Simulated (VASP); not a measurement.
These are PW91 GGA, VASP's PBE PAW potentials (set 64) (plane waves; VASP 6.6.1) values and carry that method's errors.

A VASP calculation is set up with these files.

File KPOINTS:
```
Automatic mesh
0
Gamma
7 7 4
0 0 0
```

**INCAR**
```
! general
SYSTEM =La2O3
PREC   =Accurate
ENCUT  =520
LREAL  =.FALSE.
LASPH  =.TRUE.

! electronic loop
EDIFF  =1E-7
NELM   =100
ALGO   =Normal
LMAXMIX=6

! smearing
ISMEAR =-5

! functional
GGA    =91

! ions
ISIF   =2

! output
LWAVE  =.FALSE.
LCHARG =.TRUE.
LORBIT =11
NEDOS  =601

! other
LEFG   =.TRUE.
```

POSCAR:
```
La2O3
1
    1.9687038296    -3.4098949671     0.0000000000
    1.9687038296     3.4098949671    -0.0000000000
    0.0000000000    -0.0000000000     6.1700725910
La O
2 3
Direct
  0.3333330000   0.6666670000   0.2470206559
  0.6666670000   0.3333330000   0.7529793441
  0.0000000000   0.0000000000   1.0000000000
  0.3333330000   0.6666670000   0.6457449667
  0.6666670000   0.3333330000   0.3542550333
```

POTCAR, in this order: La O (PBE.64 set). Program: vasp_std.

Output

File OUTCAR:
```
 ion  position               nearest neighbor table
   1  0.333  0.667  0.247-   5 2.37   5 2.37   5 2.37   4 2.46   3 2.74   3 2.74   3 2.74
   2  0.667  0.333  0.753-   4 2.37   4 2.37   4 2.37   5 2.46   3 2.74   3 2.74   3 2.74
   3  0.000  0.000  0.000-   1 2.74   2 2.74   2 2.74   1 2.74   2 2.74   1 2.74
   4  0.333  0.667  0.646-   2 2.37   2 2.37   2 2.37   1 2.46
   5  0.667  0.333  0.354-   1 2.37   1 2.37   1 2.37   2 2.46
  LATTYP: Found a hexagonal cell.
 ALAT       =     3.9374075805
 C/A-ratio  =     1.5670393437
 Subroutine PRICEL returns:
 Original cell was already a primitive cell.
 Subroutine GETGRP returns: Found 12 space group operations
The static configuration has the point symmetry D_3d.
The dynamic configuration has the point symmetry D_3d.
 Subroutine INISYM returns: Found 12 space group operations
 Subroutine IBZKPT returns following result:
 Found     28 irreducible k-points:

 Following reciprocal coordinates:
            Coordinates               Weight
  0.000000  0.000000  0.000000      1.000000
  0.142857  0.000000  0.000000      6.000000
  0.285714  0.000000  0.000000      6.000000
  0.428571 -0.000000  0.000000      6.000000
  0.142857  0.142857  0.000000      6.000000
  0.285714  0.142857  0.000000     12.000000
  0.428571  0.142857  0.000000      6.000000
  0.285714  0.285714  0.000000      6.000000
  0.000000  0.000000  0.250000      2.000000
  0.142857  0.000000  0.250000      6.000000
  0.000000  0.142857  0.250000      6.000000
  0.285714  0.000000  0.250000      6.000000
  0.000000  0.285714  0.250000      6.000000
  0.428571 -0.000000  0.250000      6.000000
 -0.000000  0.428571  0.250000      6.000000
  0.142857  0.142857  0.250000     12.000000
  0.285714  0.142857  0.250000     12.000000
 -0.142857  0.428571  0.250000     12.000000
  0.428571  0.142857  0.250000     12.000000
  0.285714  0.285714  0.250000     12.000000
  0.000000  0.000000  0.500000      1.000000
  0.142857  0.000000  0.500000      6.000000
  0.285714  0.000000  0.500000      6.000000
  0.428571 -0.000000  0.500000      6.000000
  0.142857  0.142857  0.500000      6.000000
  0.285714  0.142857  0.500000     12.000000
  0.428571  0.142857  0.500000      6.000000
  0.285714  0.285714  0.500000      6.000000
   k-points           NKPTS =     28   k-points in BZ     NKDIM =     28   number of bands    NBANDS=     24
   number of dos      NEDOS =    601   number of ions     NIONS =      5
   total plane-waves  NPLWV =  43200
   dimension x,y,z NGX =    30 NGY =   30 NGZ =   48
   dimension x,y,z NGXF=    60 NGYF=   60 NGZF=   96
   ions per type =               2   3
   PREC   = accura    normal or accurate (medium, high low for compatibility)
   ISTART =      0    job   : 0-new  1-cont  2-samecut
   ICHARG =      2    charge: 1-file 2-atom 10-const
   ISPIN  =      1    spin polarized calculation?
   LNONCOLLINEAR =      F non collinear calculations
   LSORBIT =      F    spin-orbit coupling
   INIWAV =      1    electr: 0-lowe 1-rand  2-diag
   ENCUT  =  520.0 eV  38.22 Ry    6.18 a.u.   7.32  7.32 11.47*2*pi/ulx,y,z
   NELM   =    100;   NELMIN=  2; NELMDL= -5     # of ELM steps
   EDIFF  = 0.1E-06   stopping-criterion for ELM
   LREAL  =      F    real-space projection
   NLSPLINE    = F    spline interpolate recip. space projectors
   LMAXMIX     =    6 max onsite mixed and CHGCAR
   VOSKOWN=      0    Vosko Wilk Nusair interpolation
   EDIFFG = 0.1E-05   stopping-criterion for IOM
   NSW    =      0    number of steps for IOM
   NBLOCK =      1;   KBLOCK =      1    inner block; outer block
   IBRION =     -1    ionic relax: 0-MD 1-quasi-New 2-CG
   NFREE  =      0    steps in history (QN), initial steepest desc. (CG)
   ISIF   =      2    stress and relaxation
   ISYM   =      2    0-nonsym 1-usesym 2-fastsym
...
```

### OSZICAR
```
       N       E                     dE             d eps       ncg     rms          rms(c)
DAV:   1     0.477544476908E+03    0.47754E+03   -0.15760E+04  1360   0.254E+03
DAV:   2     0.950246733434E+02   -0.38252E+03   -0.37738E+03  1968   0.406E+02
DAV:   3    -0.280745400050E+02   -0.12310E+03   -0.12224E+03  2472   0.221E+02
DAV:   4    -0.471358328627E+02   -0.19061E+02   -0.19051E+02  2336   0.946E+01
DAV:   5    -0.482354449580E+02   -0.10996E+01   -0.10991E+01  2536   0.276E+01    0.153E+01
DAV:   6    -0.423220517449E+02    0.59134E+01   -0.54767E+01  2088   0.448E+01    0.777E+00
DAV:   7    -0.422485566691E+02    0.73495E-01   -0.60532E+00  2544   0.260E+01    0.356E+00
DAV:   8    -0.422339747147E+02    0.14582E-01   -0.50197E-01  2304   0.618E+00    0.140E+00
DAV:   9    -0.422293563558E+02    0.46184E-02   -0.89457E-02  2512   0.276E+00    0.389E-01
DAV:  10    -0.422306897442E+02   -0.13334E-02   -0.29623E-02  2376   0.118E+00    0.185E-01
DAV:  11    -0.422319678809E+02   -0.12781E-02   -0.93288E-03  2296   0.742E-01    0.155E-01
DAV:  12    -0.422321828767E+02   -0.21500E-03   -0.32487E-03  2560   0.503E-01    0.910E-02
DAV:  13    -0.422320540145E+02    0.12886E-03   -0.12202E-03  2416   0.261E-01    0.216E-02
DAV:  14    -0.422320587248E+02   -0.47103E-05   -0.16841E-04  2568   0.136E-01    0.117E-02
DAV:  15    -0.422320632701E+02   -0.45453E-05   -0.36457E-05  2664   0.461E-02    0.138E-02
DAV:  16    -0.422320598292E+02    0.34409E-05   -0.12331E-05  2640   0.359E-02    0.658E-03
DAV:  17    -0.422320597707E+02    0.58418E-07   -0.69395E-06  2672   0.242E-02    0.301E-03
DAV:  18    -0.422320596359E+02    0.13484E-06   -0.58631E-07  2016   0.688E-03    0.185E-03
DAV:  19    -0.422320595525E+02    0.83370E-07   -0.12364E-07  1296   0.420E-03
   1 F= -.42232060E+02 E0= -.42232060E+02  d E =0.000000E+00
```

**OUTCAR**
```
------------------------ aborting loop because EDIFF is reached ----------------------------------------
  FORCE on cell =-STRESS in cart. coord.  units (eV):
  Direction    XX          YY          ZZ          XY          YZ          ZX
  --------------------------------------------------------------------------------------
  Total        0.0062625      0.0062625      0.0222771     -0.0000000      0.0000000     -0.0000000
  in kB        0.1211196      0.1211195      0.4308515     -0.0000000      0.0000000     -0.0000000
  external PRESSURE =       0.2243635 kB  Pullay stress =       0.0000000 kB
  volume of cell :       82.84
      direct lattice vectors                 reciprocal lattice vectors
     1.968703830 -3.409894967  0.000000000     0.253974210 -0.146632082  0.000000000
     1.968703830  3.409894967  0.000000000     0.253974210  0.146632082  0.000000000
     0.000000000  0.000000000  6.170072591     0.000000000  0.000000000  0.162072647
 POSITION                                       TOTAL-FORCE (eV/Angst)
 -----------------------------------------------------------------------------------
      1.96870      1.13663      1.52414         0.000000      0.000000     -0.007055
      1.96870     -1.13663      4.64594        -0.000000     -0.000000      0.007055
      0.00000      0.00000      0.00000        -0.000000      0.000000      0.000000
      1.96870      1.13663      3.98429         0.000000      0.000000     -0.013339
      1.96870     -1.13663      2.18578        -0.000000     -0.000000      0.013339
 -----------------------------------------------------------------------------------
    total drift:                               -0.000000      0.000000      0.000000
  FREE ENERGIE OF THE ION-ELECTRON SYSTEM (eV)
  ---------------------------------------------------
  free  energy   TOTEN  =       -42.2320595525 eV

  energy  without entropy=      -42.2320595525  energy(sigma->0) =      -42.23205955

 total charge

# of ion       s       p       d       f       tot
--------------------------------------------------
    1        2.015   5.697   0.633   0.244   8.590
    2        2.015   5.697   0.633   0.244   8.590
    3        1.553   3.376   0.000   0.000   4.929
    4        1.566   3.463   0.000   0.000   5.029
    5        1.566   3.463   0.000   0.000   5.029
--------------------------------------------------
tot          8.717  21.696   1.267   0.487  32.167

 Electric field gradients after diagonalization (V/A^2)
 (convention: |V_zz| > |V_xx| > |V_yy|)
----------------------------------------------------------------------
 ion       V_xx      V_yy      V_zz     asymmetry (V_yy - V_xx)/ V_zz
----------------------------------------------------------------------
   1     -55.663   -55.662   111.325       0.000
   2     -55.663   -55.662   111.325       0.000
   3       4.348     4.348    -8.696       0.000
   4      -4.167    -4.167     8.334       0.000
   5      -4.167    -4.167     8.334       0.000
```
(Selected blocks of OUTCAR.)

### OUTCAR
```
 val. band max:        5.7626231431   @ k =   0.4286  -0.0000   0.5000

 cond. band min:       9.6469903027   @ k =   0.4286  -0.0000   0.0000


 Fermi energy:         5.7741825159

 k-point     1 :       0.0000    0.0000    0.0000
  band No.  band energies     occupation
      1     -23.9556      2.00000
      2     -23.7278      2.00000
      3     -11.0600      2.00000
      4      -9.8324      2.00000
      5      -9.3758      2.00000
      6      -7.4689      2.00000
      7      -7.4689      2.00000
      8      -7.2500      2.00000
      9      -7.2500      2.00000
     10      -7.1633      2.00000
     11      -6.4087      2.00000
     12       3.4578      2.00000
     13       3.4578      2.00000
     14       3.6136      2.00000
     15       3.6136      2.00000
     16       3.7152      2.00000
     17       4.1598      2.00000
     18       5.4253      2.00000
     19       5.4253      2.00000
     20       5.6807      2.00000
     21      10.0100      0.00000
     22      10.3558      0.00000
     23      10.3558      0.00000
     24      10.8516      0.00000

 k-point     2 :       0.1429    0.0000    0.0000
  band No.  band energies     occupation
      1     -23.9221      2.00000
      2     -23.7136      2.00000
      3     -11.0671      2.00000
      4     -10.1879      2.00000
      5      -9.6176      2.00000
      6      -7.5457      2.00000
      7      -7.2769      2.00000
      8      -7.2175      2.00000
      9      -7.1976      2.00000
     10      -7.0682      2.00000
     11      -6.3648      2.00000
     12       3.3578      2.00000
     13       3.6376      2.00000
     14       3.6970      2.00000
     15       3.7691      2.00000
     16       3.7949      2.00000
     17       4.6066      2.00000
     18       5.1548      2.00000
     19       5.4093      2.00000
     20       5.6137      2.00000
     21      10.1185      0.00000
     22      10.3529      0.00000
     23      10.4723      0.00000
     24      10.8772      0.00000
...
```

The compound is La2O3 in the a-type structure. It was relaxed first.
